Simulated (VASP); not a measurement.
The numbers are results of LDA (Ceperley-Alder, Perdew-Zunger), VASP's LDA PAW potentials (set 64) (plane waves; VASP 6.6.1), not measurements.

The input files of a VASP run:

### POSCAR
```
Co
1
    0.0000000000     1.7399670000     1.7399670000
    1.7399670000     0.0000000000     1.7399670000
    1.7399670000     1.7399670000     0.0000000000
Co
1
Direct
  0.0000000000   0.0000000000   0.0000000000
```

INCAR:
```
! general
SYSTEM =Co
PREC   =Accurate
ENCUT  =300   ! plane-wave cut-off (eV)
LREAL  =.FALSE.
LASPH  =.TRUE.

! electronic loop
EDIFF  =1E-6
NELM   =100   ! most electronic steps
ALGO   =Normal   ! blocked Davidson
LMAXMIX=4   ! l cut-off of mixed one-centre charges

! smearing
ISMEAR =-1
SIGMA  =0.1   ! width (eV)

! spin
ISPIN  =2   ! spin-polarised

! ions
ISIF   =2

! output
LWAVE  =.FALSE.
LCHARG =.FALSE.
LORBIT =11
```

KPOINTS:
```
Automatic
0
Gamma
  13 13 13
```

POTCAR, in this order: Co (LDA.64 set). Program: vasp_std. The INCAR's line for the spin-polarised start is left out here.

At this cut-off the stress carries a Pulay error, which pulls relaxed volumes low. The run has a spin-polarised start.

**Question.** Predict the energy per atom (σ→0), cell moment, pressure, band gap (on the k-mesh).

**Answer.** 
```
Property                                                     Value
------------------------  ----------------------------------------
energy per atom (σ→0)                               -8.091 eV/atom
cell moment                                                1.57 μB
band gap (on the k-mesh)  none (metal, semimetal or under 0.01 eV)
pressure                                                -12.29 GPa
```

OSZICAR:
```
...
DAV:   6    -0.831587968951E+01    0.70091E+00   -0.13484E+01  3672   0.529E+01    0.473E+00
DAV:   7    -0.813430733667E+01    0.18157E+00   -0.15925E+00  3716   0.172E+01    0.251E+00
DAV:   8    -0.811860321267E+01    0.15704E-01   -0.12794E-02  4680   0.110E+00    0.118E+00
DAV:   9    -0.811180548971E+01    0.67977E-02   -0.60764E-03  5036   0.675E-01    0.280E-01
DAV:  10    -0.811106824671E+01    0.73724E-03   -0.26818E-04  4082   0.139E-01    0.420E-02
DAV:  11    -0.811102773626E+01    0.40510E-04   -0.29248E-05  4386   0.536E-02    0.279E-02
DAV:  12    -0.811102853866E+01   -0.80240E-06   -0.24688E-06  2046   0.115E-02
   1 F= -.81110285E+01 E0= -.80909964E+01  d E =-.400643E-01  mag=     1.5684
```

The structure comes from a computed database's Co entry (Fm-3m); how it stands against other phases isn't given here. The cell was not relaxed at this level.
